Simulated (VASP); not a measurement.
Calculation: G0W0 on PBE orbitals, VASP's PBE PAW potentials (set 64) (plane waves; VASP).

The input files of a VASP run:

### KPOINTS
```
Automatic mesh
0
Gamma
4 4 2
0 0 0
```

### INCAR
```
ALGO  =  EVGW0
ENCUT  =  500
ENCUTGW  =  170
GGA  =  PE
ISMEAR  =  0
LASPH  =  T
LCHARG  =  F
LREAL  =  F
LSPECTRALGW  =  T
LWAVE  =  F
NBANDS  =  132
NBANDSGW  =  20
NELMGW  =  1
NOMEGA  =  64
PREC  =  Normal
SIGMA  =  0.01
SYSTEM  =  ZrSe2
```

POSCAR:
```
ZrSe2
1
    3.8111500000     0.0000000000     0.0000000000
   -1.9055750000     3.3005530000     0.0000000000
    0.0000000000     0.0000000000     6.3999100000
Zr Se
1 2
Direct
  0.0000000000   0.0000000000   0.0000000000
  0.6666670000   0.3333330000   0.7558800000
  0.3333330000   0.6666670000   0.2441200000
```

POTCAR, in this order: Zr_sv_GW Se_GW (PBE.64 set). Program: vasp_std. Read from the step before: WAVECAR, WAVEDER.

What VASP printed:

OSZICAR:
```
energies w=
    0.000    0.000    0.557    0.000    1.112    0.000    1.665    0.000
    2.215    0.000    2.759    0.000    3.298    0.000    3.830    0.000
    4.356    0.000    4.875    0.000    5.386    0.000    5.890    0.000
    6.387    0.000    6.878    0.000    7.362    0.000    7.840    0.000
    8.314    0.000    8.783    0.000    9.250    0.000    9.713    0.000
   10.176    0.000   10.637    0.000   11.099    0.000   11.563    0.000
   12.030    0.000   12.501    0.000   12.978    0.000   13.461    0.000
   13.953    0.000   14.455    0.000   14.969    0.000   15.497    0.000
   16.041    0.000   16.605    0.000   17.189    0.000   17.798    0.000
   18.434    0.000   19.103    0.000   19.809    0.000   20.556    0.000
   21.350    0.000   22.200    0.000   23.114    0.000   24.101    0.000
   25.173    0.000   26.346    0.000   27.636    0.000   29.066    0.000
   30.663    0.000   32.459    0.000   34.502    0.000   36.847    0.000
   39.570    0.000   42.772    0.000   46.594    0.000   51.240    0.000
   57.004    0.000   64.344    0.000   74.001    0.000   87.259    0.000
  106.565    0.000  137.212    0.000  193.202    0.000  327.655    0.000
NQ=   1    0.0000    0.0000    0.0000,
 performed        134000 updates of chi_q(r,r)
NQ=   2    0.2500   -0.0000    0.0000,
 performed        395000 updates of chi_q(r,r)
NQ=   3    0.5000   -0.0000    0.0000,
 performed        592000 updates of chi_q(r,r)
NQ=   4    0.2500    0.2500    0.0000,
 performed        853000 updates of chi_q(r,r)
NQ=   5    0.0000    0.0000    0.5000,
 performed        987000 updates of chi_q(r,r)
NQ=   6    0.2500   -0.0000    0.5000,
 performed       1248000 updates of chi_q(r,r)
NQ=   7    0.5000   -0.0000    0.5000,
 performed       1445000 updates of chi_q(r,r)
NQ=   8    0.2500    0.2500    0.5000,
 performed       1706000 updates of chi_q(r,r)
 resolving degeneracies of screened two electron integrals
```

**OUTCAR**
```


 k-point   1 :       0.0000    0.0000    0.0000
  band No.  KS-energies  QP-energies   sigma(KS)   V_xc(KS)     V^pw_x(r,r')   Z            occupation Imag(sigma)

      1     -45.7518     -46.0639     -21.2316     -20.6862     -34.2529       0.5721       2.0000       1.4895
      2     -23.8060     -24.3640     -20.2132     -19.3378     -27.5275       0.6373       2.0000       0.8194
      3     -23.6819     -24.2464     -20.3533     -19.4773     -27.5697       0.6444       2.0000       0.7050
      4     -23.6819     -24.2464     -20.3533     -19.4773     -27.5697       0.6444       2.0000       0.7050
      5      -9.2475      -9.5866     -13.0094     -12.4941     -19.9248       0.6581       2.0000       1.4827
      6      -8.1163      -8.4638     -13.6725     -13.1454     -19.9983       0.6593       2.0000       1.1844
      7      -0.6858      -1.2682     -11.5706     -10.7801     -14.6828       0.7368       2.0000       0.5777
      8       1.1736       0.8670     -13.2818     -12.8579     -15.5293       0.7232       2.0000       0.2853
      9       1.1736       0.8670     -13.2818     -12.8579     -15.5293       0.7232       2.0000       0.2853
     10       3.6684       3.2774     -12.7832     -12.2580     -14.3651       0.7443       2.0000       0.1670
     11       3.7845       3.3967     -13.0400     -12.5229     -14.5792       0.7500       2.0000       0.1596
     12       3.7845       3.3967     -13.0400     -12.5229     -14.5792       0.7500       2.0000       0.1596
     13       4.8423       5.5330     -12.7497     -13.6980      -8.1238       0.7284       0.0000      -0.2472
     14       4.8423       5.5330     -12.7497     -13.6980      -8.1238       0.7284       0.0000      -0.2472
     15       5.3376       5.9571     -12.2112     -13.0671      -7.4258       0.7237       0.0000      -0.2799
     16       8.1322       8.8046     -12.9602     -13.8769      -8.7229       0.7335       0.0000      -0.2921
     17       8.1322       8.8046     -12.9602     -13.8769      -8.7229       0.7335       0.0000      -0.2921
     18       8.4184       8.7825      -8.6791      -9.1444      -4.4602       0.7825       0.0000      -0.2455
     19       8.9398       9.1858      -8.6700      -8.9833      -4.5319       0.7853       0.0000      -0.2686
     20      12.7948      13.0879      -9.1047      -9.4817      -4.3275       0.7773       0.0000      -0.4586

 k-point   2 :       0.2500   -0.0000    0.0000
  band No.  KS-energies  QP-energies   sigma(KS)   V_xc(KS)     V^pw_x(r,r')   Z            occupation Imag(sigma)

      1     -45.7463     -46.0593     -21.2372     -20.6922     -34.2535       0.5743       2.0000       1.4908
      2     -23.7865     -24.3528     -20.2486     -19.3632     -27.5388       0.6395       2.0000       0.7846
      3     -23.7682     -24.3329     -20.2542     -19.3731     -27.5645       0.6409       2.0000       0.7865
      4     -23.7008     -24.2684     -20.3378     -19.4561     -27.5730       0.6437       2.0000       0.7163
      5      -8.7697      -9.1148     -13.2802     -12.7545     -19.9366       0.6566       2.0000       1.3453
      6      -8.1437      -8.4683     -13.6590     -13.1661     -20.0325       0.6586       2.0000       1.1976
      7       0.0353      -0.4972     -11.8151     -11.0887     -14.6034       0.7331       2.0000       0.4576
      8       0.6555       0.1842     -12.4244     -11.7776     -14.9180       0.7287       2.0000       0.3460
      9       1.1641       0.7208     -12.3132     -11.7065     -14.5375       0.7307       2.0000       0.3004
     10       1.3842       1.0651     -13.3281     -12.8880     -15.5585       0.7249       2.0000       0.2747
     11       2.7600       2.3910     -12.8175     -12.3202     -14.3547       0.7419       2.0000       0.1826
     12       3.2032       2.8165     -12.6361     -12.1135     -14.3322       0.7400       2.0000       0.1833
     13       4.6598       5.2392     -12.1166     -12.9047      -7.8425       0.7352       0.0000      -0.2244
     14       5.9028       6.5686     -13.0643     -13.9900      -8.1696       0.7193       0.0000      -0.3056
     15       6.0683       6.7002     -12.5376     -13.4143      -7.5583       0.7208       0.0000      -0.3192
     16       7.8972       8.5999     -12.8003     -13.7507      -8.3524       0.7394       0.0000      -0.2853
     17       8.1999       8.9166     -13.2976     -14.2766      -8.9465       0.7321       0.0000      -0.3008
     18      10.4644      10.8407      -9.3726      -9.8564      -4.8411       0.7778       0.0000      -0.3613
     19      11.1082      11.5389      -9.7461     -10.3025      -4.9730       0.7740       0.0000      -0.4293
     20      12.2600      12.4123      -8.3704      -8.5657      -3.8126       0.7795       0.0000      -0.3829

 k-point   3 :       0.5000   -0.0000    0.0000
  band No.  KS-energies  QP-energies   sigma(KS)   V_xc(KS)     V^pw_x(r,r')   Z            occupation Imag(sigma)

      1     -45.7407     -46.0566     -21.2427     -20.6981     -34.2540       0.5800       2.0000       1.4920
      2     -23.8548     -24.4180     -20.1489     -19.2692     -27.5596       0.6402       2.0000       0.8802
      3     -23.7644     -24.3447     -20.2969     -19.3939     -27.5528       0.6427       2.0000       0.7361
      4     -23.7197     -24.2883     -20.3214     -19.4353     -27.5753       0.6417       2.0000       0.7277
      5      -8.3259      -8.6225     -13.5446     -13.0921     -20.0554       0.6553       2.0000       1.2502
      6      -8.0519      -8.4015     -13.7339     -13.2057     -19.9971       0.6619       2.0000       1.1663
      7      -0.6769      -1.2358     -11.7385     -10.9732     -14.7901       0.7302       2.0000       0.5334
      8       0.8800       0.2915     -12.1106     -11.3058     -14.7801       0.7312       2.0000       0.3466
      9       1.2149       0.8574     -12.4453     -11.9527     -14.6132       0.7257       2.0000       0.3017
     10       1.3513       1.0346     -13.2657     -12.8270     -15.5222       0.7219       2.0000       0.2810
     11       1.8346       1.2981     -12.0220     -11.2909     -14.2677       0.7338       2.0000       0.2731
     12       2.5566       2.0639     -12.6816     -12.0167     -14.6816       0.7409       2.0000       0.2127
     13       4.3623       4.8922     -11.9618     -12.6800      -7.9895       0.7378       0.0000      -0.2013
     14       6.2766       7.0873     -13.7954     -14.9402      -8.2406       0.7081       0.0000      -0.3564
     15       6.6104       7.3935     -13.6205     -14.7278      -7.9409       0.7071       0.0000      -0.3913
     16       8.6060       9.2572     -12.4031     -13.2862      -7.5418       0.7375       0.0000      -0.3587
     17       8.7222       9.5036     -13.7854     -14.8602      -8.9649       0.7269       0.0000      -0.4020
     18       9.6355       9.9116      -8.8749      -9.2267      -4.6318       0.7848       0.0000      -0.2911
     19      10.7618      11.3163     -10.7753     -11.4979      -5.8631       0.7675       0.0000      -0.4524
     20      12.2685      12.4214      -8.8569      -9.0566      -3.8730       0.7659       0.0000      -0.5301

 k-point   4 :       0.2500    0.2500    0.0000
  band No.  KS-energies  QP-energies   sigma(KS)   V_xc(KS)     V^pw_x(r,r')   Z            occupation Imag(sigma)

      1     -45.7408     -46.0551     -21.2426     -20.6983     -34.2541       0.5774       2.0000       1.4920
      2     -23.8210     -24.3864     -20.1932     -19.3103     -27.5648       0.6403       2.0000       0.8406
      3     -23.7666     -24.3413     -20.2864     -19.3900     -27.5525       0.6411       2.0000       0.7476
      4     -23.7524     -24.3241     -20.2872     -19.3961     -27.5711       0.6417       2.0000       0.7573
      5      -8.2306      -8.5671     -13.6154     -13.1039     -19.9984       0.6578       2.0000       1.2109
      6      -8.1530      -8.4605     -13.6595     -13.1920     -20.0582       0.6578       2.0000       1.2035
      7      -0.0039      -0.5236     -12.0382     -11.3229     -14.8821       0.7265       2.0000       0.4413
      8       0.4976      -0.0231     -11.9638     -11.2559     -14.3596       0.7356       2.0000       0.3529
      9       0.9712       0.5208     -12.4723     -11.8512     -14.9579       0.7250       2.0000       0.3371
     10       1.2709       0.7673     -12.0888     -11.4022     -14.3293       0.7334       2.0000       0.2955
     11       1.5083       1.1327     -12.8789     -12.3599     -15.1848       0.7237       2.0000       0.2873
     12       2.3830       1.9307     -12.5118     -11.8970     -14.5069       0.7356       2.0000       0.2231
     13       5.3672       5.9843     -12.5662     -13.4155      -7.9012       0.7266       0.0000      -0.2676
     14       6.1272       6.7380     -12.8433     -13.6874      -8.1719       0.7237       0.0000      -0.3101
     15       6.4130       7.2092     -13.6719     -14.7921      -8.1853       0.7108       0.0000      -0.3561
     16       7.4623       8.1500     -12.6183     -13.5504      -8.0078       0.7378       0.0000      -0.3038
     17       8.6639       9.4563     -13.5630     -14.6516      -8.6744       0.7279       0.0000      -0.3621
     18      10.6034      10.8078      -8.7280      -8.9901      -4.2107       0.7797       0.0000      -0.3683
     19      11.9022      12.4277     -10.1338     -10.8152      -5.1766       0.7713       0.0000      -0.5032
     20      12.7515      13.0364      -9.0567      -9.4250      -4.2857       0.7737       0.0000      -0.4253

 k-point   5 :       0.0000    0.0000    0.5000
  band No.  KS-energies  QP-energies   sigma(KS)   V_xc(KS)     V^pw_x(r,r')   Z            occupation Imag(sigma)

      1     -45.7516     -46.0640     -21.2318     -20.6858     -34.2529       0.5722       2.0000       1.4895
      2     -23.8059     -24.3631     -20.2111     -19.3370     -27.5248       0.6375       2.0000       0.8187
      3     -23.6819     -24.2463     -20.3530     -19.4773     -27.5695       0.6444       2.0000       0.7050
      4     -23.6819     -24.2463     -20.3530     -19.4773     -27.5695       0.6444       2.0000       0.7050
      5      -9.0595      -9.3897     -13.1561     -12.6535     -19.9715       0.6570       2.0000       1.4016
      6      -8.3838      -8.7503     -13.4316     -12.8719     -19.8915       0.6547       2.0000       1.2769
      7       0.2071      -0.2297     -12.1664     -11.5663     -14.7445       0.7279       2.0000       0.4084
      8       1.2053       0.9062     -13.3072     -12.8935     -15.5321       0.7232       2.0000       0.2820
      9       1.2053       0.9062     -13.3072     -12.8935     -15.5321       0.7232       2.0000       0.2820
...
```
(Selected blocks of OUTCAR.)

The mesh is coarse and the basis finite, so the quasiparticle values are not converged. VASP warned that its frequency grid is unfit for quasiparticle energies.

The structure comes from a computed database's ZrSe2 entry (P-3m1); how it stands against other phases isn't given here. The cell was not relaxed at this level. The k-mesh is coarse (spacing up to 0.49 per Å, 2π included), so the numbers may not be converged in it.
